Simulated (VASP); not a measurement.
# BaZn (P1) in VASP: single point with r2SCAN

Aim: the single point of BaZn with r2SCAN.

Program: VASP 6.6.1. These are calculated values, not measurements. Logs are shortened: lines on timing, memory, paths and dates and some standing lists are left out, and cuts for length are marked.

**1. The cell of the first run**

The typed cell holds 2 atoms: a = 3.850 Å, b = 3.830 Å, c = 3.825 Å, α = 89.57°, β = 90.50°, γ = 89.98°.

**2. Single point, r2SCAN**

File POSCAR:

```
BaZn
1.0
    3.8502610000      0.0007610000     -0.0166770000
    0.0007610000      3.8301930000      0.0142260000
   -0.0166770000      0.0142260000      3.8245310000
Zn Ba
1 1
Direct
    0.4563340000      0.4355530000      0.4115590000
    0.9933240000      0.0463440000      0.0493490000
```

File INCAR.step1:

```
SYSTEM = BaZn
PREC = Accurate
ENCUT = 550
ISMEAR = -1
SIGMA = 0.0363
LREAL = .FALSE.
LASPH = .TRUE.
NELM = 120
NBANDS = 18
GGA = PE
ALGO = Normal
EDIFF = 1E-5
LWAVE = .TRUE.
LCHARG = .FALSE.
GGA_COMPAT = .FALSE.
```

File INCAR.step2:

```
SYSTEM = BaZn
PREC = Accurate
ENCUT = 550
EDIFF = 1E-6
ISMEAR = -1
SIGMA = 0.0363
LREAL = .FALSE.
LASPH = .TRUE.
NELM = 120
ALGO = Normal
ISIF = 2
LWAVE = .FALSE.
LCHARG = .TRUE.
METAGGA = R2SCAN
LMIXTAU = .TRUE.
LELF = .TRUE.
LVHAR = .TRUE.
NBANDS = 18
ISTART = 1
GGA_COMPAT = .FALSE.
```

File KPOINTS:

```
Automatic mesh
0
Gamma
  5 5 5
  0 0 0.5
```

Potentials or basis: VASP PAW PBE potentials, release 64 (Zn, Ba_sv).

Command:

```bash
> cat potpaw_PBE.64/Zn/POTCAR potpaw_PBE.64/Ba_sv/POTCAR > POTCAR
> cp INCAR.step1 INCAR
> mpirun -np 1 vasp_std > vasp.out
> cp INCAR.step2 INCAR
> mpirun -np 1 vasp_std > vasp.out
```

OUTCAR:

```text
SYSTEM = BaZn
   PREC = Accurate
   ENCUT = 550
   EDIFF = 1E-6
   ISMEAR = -1
   LREAL = .FALSE.
   LASPH = .TRUE.
   NELM = 120
   ISIF = 2
   METAGGA = R2SCAN
   ISTART = 1

 ion  position               nearest neighbor table
   1  0.456  0.436  0.412-   2 2.70   2 2.91   2 3.24   2 3.37   2 3.42   2 3.51   2 3.84
   2  0.993  0.046  0.049-   1 2.70   1 2.91   1 3.24   1 3.37   1 3.42   1 3.51   1 3.84

  LATTYP: Found a triclinic cell.
 ALAT       =     5.3926183271
 B/A-ratio  =     0.7092276119
 C/A-ratio  =     1.0073022196
 COS(alpha) =     0.0009192829
 COS(beta)  =     0.5016709130
 COS(gamma) =     0.7039483073

  Lattice vectors:

 A1 = (  -0.0174380000,  -3.8159670000,   3.8103050000)
 A2 = (  -0.0166770000,   0.0142260000,   3.8245310000)
 A3 = (  -3.8510220000,  -3.8309540000,   0.0024510000)

Analysis of symmetry for initial positions (statically):
=====================================================================
 Subroutine PRICEL returns:
 Original cell was already a primitive cell.

 Routine SETGRP: Setting up the symmetry group for a
 triclinic supercell.

 Subroutine GETGRP returns: Found  1 space group operations
 (whereof  1 operations were pure point group operations)
 out of a pool of  2 trial point group operations.

The static configuration has the point symmetry C_1 .

Analysis of symmetry for dynamics (positions and initial velocities):
=====================================================================
 Subroutine PRICEL returns:
 Original cell was already a primitive cell.

 Routine SETGRP: Setting up the symmetry group for a
 triclinic supercell.

 Subroutine GETGRP returns: Found  1 space group operations
 (whereof  1 operations were pure point group operations)
 out of a pool of  2 trial point group operations.

The dynamic configuration has the point symmetry C_1 .

 Subroutine INISYM returns: Found  1 space group operations
 (whereof  1 operations are pure point group operations),
 and found     1 'primitive' translations

----------------------------------------------------------------------------------------

                                     Primitive cell

  volume of cell :      56.3994

  direct lattice vectors                    reciprocal lattice vectors
     3.850261000  0.000761000 -0.016677000     0.259727570 -0.000055811  0.001132759
     0.000761000  3.830193000  0.014226000    -0.000055811  0.261087068 -0.000971402
    -0.016677000  0.014226000  3.824531000     0.001132759 -0.000971402  0.261478521

  length of vectors
     3.850297192  3.830219494  3.824593818     0.259730046  0.261088881  0.261482779

  position of ions in fractional coordinates (direct lattice)
     0.456334000  0.435553000  0.411559000
     0.993324000  0.046344000  0.049349000

  ion indices of the primitive-cell ions
   primitive index   ion index
                 1           1
                 2           2

----------------------------------------------------------------------------------------

 KPOINTS: Automatic mesh

Automatic generation of k-mesh.
 Grid dimensions read from file:
 generate k-points for:    5    5    5

 Generating k-lattice:

  Cartesian coordinates                     Fractional coordinates (reciprocal lattice)
     0.051945514 -0.000011162  0.000226552     0.200000000 -0.000000000  0.000000000
    -0.000011162  0.052217414 -0.000194280    -0.000000000  0.200000000  0.000000000
     0.000226552 -0.000194280  0.052295704    -0.000000000  0.000000000  0.200000000

  Length of vectors
     0.051946009  0.052217776  0.052296556

  Shift w.r.t. Gamma in fractional coordinates (k-lattice)
     0.000000000  0.000000000  0.500000000

 Subroutine IBZKPT returns following result:
 ===========================================

 Found     63 irreducible k-points:

 Following reciprocal coordinates:
            Coordinates               Weight
  0.000000  0.000000  0.100000      2.000000
  0.200000 -0.000000  0.100000      2.000000
  0.400000  0.000000  0.100000      2.000000
 -0.400000 -0.000000  0.100000      2.000000
 -0.200000  0.000000  0.100000      2.000000
  0.000000  0.200000  0.100000      2.000000
[... 16 lines left out ...]
  0.400000 -0.200000  0.100000      2.000000
 -0.400000 -0.200000  0.100000      2.000000
 [... further k-points ...]
   k-points           NKPTS =     63   k-points in BZ     NKDIM =     63   number of bands    NBANDS=     18
   number of dos      NEDOS =    301   number of ions     NIONS =      2
   total plane-waves  NPLWV =  27000
   dimension x,y,z NGX =    30 NGY =   30 NGZ =   30
   dimension x,y,z NGXF=    60 NGYF=   60 NGZF=   60
   ions per type =               1   1
   NGX,Y,Z   is equivalent  to a cutoff of  12.95, 13.02, 13.04 a.u.
   NGXF,Y,Z  is equivalent  to a cutoff of  25.91, 26.04, 26.08 a.u.
 SYSTEM =  BaZn
   PREC   = accura    normal or accurate (medium, high low for compatibility)
   ISTART =      1    job   : 0-new  1-cont  2-samecut
   ICHARG =      0    charge: 1-file 2-atom 10-const
   ISPIN  =      1    spin polarized calculation?
   LNONCOLLINEAR =      F non collinear calculations
   LSORBIT =      F    spin-orbit coupling
   LASPH  =      T    aspherical Exc in radial PAW
   ENCUT  =  550.0 eV  40.42 Ry    6.36 a.u.   7.36  7.32  7.31*2*pi/ulx,y,z
   NELM   =    120;   NELMIN=  2; NELMDL=  0     # of ELM steps
   EDIFF  = 0.1E-05   stopping-criterion for ELM
   LREAL  =      F    real-space projection
   EDIFFG = 0.1E-04   stopping-criterion for IOM
   NSW    =      0    number of steps for IOM
   IBRION =     -1    ionic relax: 0-MD 1-quasi-New 2-CG
   NFREE  =      0    steps in history (QN), initial steepest desc. (CG)
   ISIF   =      2    stress and relaxation
   ISYM   =      2    0-nonsym 1-usesym 2-fastsym
   POTIM  = 0.5000    time-step for ionic-motion
   TEBEG  =    0.0;   TEEND  =   0.0 temperature during run
   PSTRESS=    0.0 pullay stress
   NELECT =      22.0000    total number of electrons
   NUPDOWN=      -1.0000    fix difference up-down
   EMIN   =  10.00;   EMAX   =-10.00  energy-range for DOS
   EFERMI =   0.00;   METHOD = LEGACY
   ISMEAR =    -1;   SIGMA  =   0.04  broadening in eV -4-tet -1-fermi 0-gaus
   EFERMI_NEDOS =   21; number of points for ismear=-14 and -15
   IALGO  =     38    algorithm
   IMIX   =      4    mixing-type and parameters
     AMIX     =   0.40;   BMIX     =  1.00
     AMIX_MAG =   1.60;   BMIX_MAG =  1.00
  volume/ion in A,a.u.               =      28.20       190.30
  Fermi-wavevector in a.u.,A,eV,Ry     =   1.196164  2.260423 19.467335  1.430809
  Thomas-Fermi vector in A             =   2.332111
   LORBIT       =      0    0 simple, 1 ext, 2 COOP (PROOUT), +10 PAW based schemes
   METAGGA = R2SCAN    functional components
   LHFCALC =     F    Hartree Fock is set to
   AEXX    =    0.0000 exact exchange contribution
   IVDW    =     0    specifies the selected vdW correction
   LEPSILON=     F    determine dielectric tensor
   LRPA    =     F    only Hartree local field effects (RPA)
 non-spin polarized calculation
  energy-cutoff  :      550.00
  volume of cell :       56.40
 maximum number of plane-waves:      1672
 NGX is ok and might be reduce to    30
   NGX = 15   NGY = 15   NGZ = 15

 number of electron      22.0000004 magnetization

 Free energy of the ion-electron system (eV)
  ---------------------------------------------------
  ext. energy  EPLUGINS =         0.00000000
  ---------------------------------------------------
  free energy    TOTEN  =       -34.55680785 eV

  energy without entropy =      -34.54732534  energy(sigma->0) =      -34.55206659

 E-fermi :   3.0156     XC(G=0): -10.2203

 val. band max:        2.9986294918   @ k =   0.2000   0.4000   0.3000
 cond. band min:       3.0351498657   @ k =   0.4000   0.2000   0.3000
 fundamental gap:      0.0365203739
 Fermi energy:         3.0155508486

 k-point     1 :       0.0000    0.0000    0.1000
  band No.  band energies     occupation
      1     -26.0894      2.00000
      2     -10.8018      2.00000
      3     -10.6005      2.00000
      4     -10.5282      2.00000
      5      -4.8698      2.00000
      6      -4.7509      2.00000
[... 10 lines left out ...]
     17       9.9914      0.00000
     18      10.2450      0.00000

 k-point     2 :       0.2000   -0.0000    0.1000
  band No.  band energies     occupation
      1     -26.0556      2.00000
      2     -11.0929      2.00000
      3     -10.6951      2.00000
      4     -10.4926      2.00000
      5      -4.8319      2.00000
      6      -4.7666      2.00000
[... 10 lines left out ...]
     17      10.0920      0.00000
     18      11.3949      0.00000

 k-point     3 :       0.4000    0.0000    0.1000
  band No.  band energies     occupation
      1     -26.0001      2.00000
      2     -11.6746      2.00000
      3     -10.6463      2.00000
      4     -10.4248      2.00000
      5      -4.7970      2.00000
      6      -4.7340      2.00000
[... 10 lines left out ...]
     17       9.4039      0.00000
     18      11.7273      0.00000

 k-point     4 :      -0.4000   -0.0000    0.1000
  band No.  band energies     occupation
      1     -26.0003      2.00000
      2     -11.6702      2.00000
      3     -10.6482      2.00000
      4     -10.4241      2.00000
      5      -4.7926      2.00000
      6      -4.7387      2.00000
[... 375 lines left out ...]
      4     -10.5922      2.00000
      5      -4.8166      2.00000
      6      -4.7413      2.00000
[... 10 lines left out ...]
     17       9.8533      0.00000
     18      11.8966      0.00000

 k-point    23 :       0.4000   -0.2000    0.1000
  band No.  band energies     occupation
      1     -25.9680      2.00000
      2     -11.5931      2.00000
      3     -10.8822      2.00000
      4     -10.5278      2.00000
      5      -4.7617      2.00000
      6      -4.7367      2.00000
[... 10 lines left out ...]
     17      10.0373      0.00000
     18      11.5981      0.00000

 k-point    24 :      -0.4000   -0.2000    0.1000
  band No.  band energies     occupation
      1     -25.9680      2.00000
      2     -11.5962      2.00000
      3     -10.8767      2.00000
      4     -10.5286      2.00000
      5      -4.7691      2.00000
      6      -4.7254      2.00000
[... 10 lines left out ...]
     17      10.1861      0.00000
     18      11.5865      0.00000

 [... further k-points ...]

------------------------ aborting loop because EDIFF is reached ----------------------------------------

  FORCE on cell =-STRESS in cart. coord.  units (eV):
  Direction    XX          YY          ZZ          XY          YZ          ZX
  --------------------------------------------------------------------------------------
  -------------------------------------------------------------------------------------
  Total        4.9500772      3.7204562      3.4419821      0.7253042      1.6113840      0.8391084
  in kB      140.6202178    105.6895348     97.7787324     20.6042105     45.7756835     23.8371229
  external PRESSURE =     114.6961616 kB  Pullay stress =       0.0000000 kB

 VOLUME and BASIS-vectors are now :
 -----------------------------------------------------------------------------
  energy-cutoff  :      550.00
  volume of cell :       56.40
      direct lattice vectors                 reciprocal lattice vectors
     3.850261000  0.000761000 -0.016677000     0.259727570 -0.000055811  0.001132759
     0.000761000  3.830193000  0.014226000    -0.000055811  0.261087068 -0.000971402
    -0.016677000  0.014226000  3.824531000     0.001132759 -0.000971402  0.261478521

 POSITION                                       TOTAL-FORCE (eV/Angst)
 -----------------------------------------------------------------------------------
      1.75047      1.67445      1.57261         0.841615      1.783019      1.929269
      3.82377      0.17896      0.17283        -0.841615     -1.783019     -1.929269
 -----------------------------------------------------------------------------------
    total drift:                               -0.008175     -0.016837      0.016180

  FREE ENERGIE OF THE ION-ELECTRON SYSTEM (eV)
  ---------------------------------------------------
  free  energy   TOTEN  =       -34.5568078476 eV

  energy  without entropy=      -34.5473253366  energy(sigma->0) =      -34.55206659
```

Wall time 3.3 min (1 thread of Intel Xeon (Emerald Rapids), shared host); peak memory 0.22 GiB.

What came out:

```yaml
Free_energy: -34.5568 eV
Pressure: 11.5 GPa
Largest_force: 2.759 eV/Å
Band_gap_on_the_k_mesh: zero (bands 11 and 12 overlap by 1.68 eV)
```

Forces on the atoms (eV/Å):
```
Zn   0.842  1.783  1.929
Ba  -0.842 -1.783 -1.929
```

Stress tensor (GPa, compression positive):
```
14.06  2.06  2.38
 2.06 10.57  4.58
 2.38  4.58  9.78
```

Caveat: the cell stands under pressure; the PAW data sets were made with another functional, which shifts forces and pressure a little; spin-orbit coupling is left out, which moves the levels of the heavy elements.

The gap in the log of VASP goes by the Fermi energy; the results here count the filled bands.